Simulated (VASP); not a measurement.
Here is the system:

```xyz
2
Lattice="0.0000 2.0379 2.0379 2.0379 0.0000 2.0379 2.0379 2.0379 0.0000" Properties=species:S:1:pos:R:3 pbc="T T T"
V      0.0000     0.0000     0.0000
N      2.0379     2.0379     2.0379
```

Computed with PBEsol GGA, VASP's PBE PAW potentials (set 64) (plane waves; VASP). Run with 600 eV cut-off, 14×14×14 Γ-centred mesh, first-order Methfessel-Paxton smearing of 0.10 eV, potentials V_sv N.

Stress in GPa, positive for a compressed cell; the cube axes lie along x, y and z, and the ions stay on their sites.

```json
[
 {"strain": "none", "σxx": "-0.17", "σyy": "-0.17", "σzz": "-0.17"},
 {"strain": "εxx = -1.5 %, εyy = -1.5 %, εzz = -1.5 %", "σxx": "17.00", "σyy": "17.00", "σzz": "17.00"},
 {"strain": "εxx = +1.0 %, εzz = +1.0 %", "σxx": "-8.21", "σyy": "-3.48", "σzz": "-8.21"}
]
```

Task: Fit C11 and C12 to these rows, and predict the stress for εyy = +3.0 %.

Result: Least squares on Δσ_i = −C11 ε_i − C12 (ε_j + ε_k) over all components shown gives C11 = 687 GPa and C12 = 214 GPa, and so σxx, σyy, σzz = -6.60, -20.79, -6.60 GPa. The run gave -5.63, -16.18, -5.63 GPa; the difference holds the non-linear terms and numerical noise.

Left out are shears, moved atoms, failed runs and, from the fit, strains over 2.5 %.

The compound is VN in the rock salt structure, which distorts at low temperature. The run is not spin-polarised, so no magnetic state was tried. VASP warned that the highest band is occupied, so more bands are needed.
